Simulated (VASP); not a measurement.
Write the native input for VASP 6.6.1 that does the following.

```
Task                   : single point
Functional             : PBE
Dispersion             : D3(BJ)
Potentials or basis    : VASP PAW PBE potentials, release 64 (Sc_sv, N, F)
Cutoff                 : 520 eV
k mesh                 : 15 × 15 × 1
Occupations            : gaussian, width 0.1 eV
Spin                   : no spin polarisation
Dipole correction      : yes
Further INCAR settings : ALGO = Fast; EDIFF = 1e-06; NBANDS = 28
```

The structure of Sc2NF2 lies in POSCAR:

```
Sc2NF2
1.0
    3.1727390228      0.0000000000      0.0000000000
   -1.5863695114      2.7476725933      0.0000000000
    0.0000000000      0.0000000000     34.0000000000
Sc N F
2 1 2
Direct
    0.3333333333      0.6666666667      0.5359647377
    0.6666666667      0.3333333333      0.4640352623
    0.0000000000      0.0000000000      0.5000000000
    0.6666666667      0.3333333333      0.5712191954
    0.3333333333      0.6666666667      0.4287808046
```

The cell was built by a generator and needn't be a form met in nature.

One way to write it, as run:

INCAR

```
PREC     = Accurate       # precision mode
ENCUT    = 520            # plane-wave cutoff, eV
EDIFF    = 1E-6           # SCF threshold, eV
ISMEAR   = 0              # smearing method
SIGMA    = 0.1            # smearing width, eV
LREAL    = F              # projectors in reciprocal space
LASPH    = T              # aspherical terms in the spheres
NELM     = 80             # most SCF steps
ALGO     = Fast           # electronic algorithm
ISIF     = 2              # what is computed and relaxed
LWAVE    = F              # write WAVECAR
LCHARG   = F              # write CHGCAR
LDIPOL   = T            
IDIPOL   = 3            
DIPOL    = 0.5 0.5 0.500
GGA      = PE             # functional
IVDW     = 12             # dispersion correction
NBANDS   = 28             # bands
```

KPOINTS

```
regular mesh
0
Gamma
  15 15 1
```

Potentials or basis: VASP PAW PBE potentials, release 64 (Sc_sv, N, F).

Run with:

```bash
$ cat potpaw_PBE.64/Sc_sv/POTCAR potpaw_PBE.64/N/POTCAR potpaw_PBE.64/F/POTCAR > POTCAR
$ mpirun -np 1 vasp_std > vasp.out
```

It gave:

```json
{"Largest force": "0.051 eV/Å", "Band gap on the k mesh": "none (metal or under the smearing width)", "Dispersion energy per atom": "-0.184 eV"}
```

Caveat: an odd number of electrons without spin polarisation forces a metal; a magnetic or distorted state may lie lower.

It took 6.1 min on 1 thread of Intel(R) Xeon(R) Platinum 8488C (Sapphire Rapids) (shared host), peak memory 0.51 GiB.
